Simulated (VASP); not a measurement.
SiS2 (space group I-42d): the measured cell of entry 1528804 of the Crystallography Open Database is

```yaml
crystal:
  lattice:
    - [-2.71000, 2.71000, 4.35900]
    - [2.71000, -2.71000, 4.35900]
    - [2.71000, 2.71000, -4.35900]
  atoms:
    - { symbol: S, position: [0.37500, 0.35220, 0.47720] }
    - { symbol: S, position: [0.64780, 0.12500, 0.02280] }
    - { symbol: S, position: [0.87500, 0.89780, 0.52280] }
    - { symbol: S, position: [0.10220, 0.62500, 0.97720] }
    - { symbol: Si, position: [0.00000, 0.00000, 0.00000] }
    - { symbol: Si, position: [0.75000, 0.25000, 0.50000] }
```

Calculation: PBE GGA with D3 dispersion (Becke-Johnson damping), VASP's PBE PAW potentials (set 64) (plane waves; VASP). Run with 400 eV cut-off, 7×7×7 Γ-centred mesh, tetrahedra with Blöchl corrections, potentials S Si.

The calculation is for a static lattice at zero pressure; the measurement, whose temperature isn't given here, holds thermal and zero-point expansion. The entry's conditions were not checked, so it may have been measured under pressure.

Problem. How far does the relaxed conventional cell lie from the measured one?

Solution. 
```json
[
 {"": "a (Å)", "measured": "5.420", "computed": "5.417", "difference": "-0.1 %"},
 {"": "c (Å)", "measured": "8.718", "computed": "8.689", "difference": "-0.3 %"},
 {"": "V (Å³/atom)", "measured": "21.34", "computed": "21.25", "difference": "-0.4 %"}
]
```

The structure comes from a measured SiS2 entry (I-42d) of the Crystallography Open Database, whose conditions weren't checked. It was relaxed first. Symmetry was kept, so distortions that lower it aren't found.
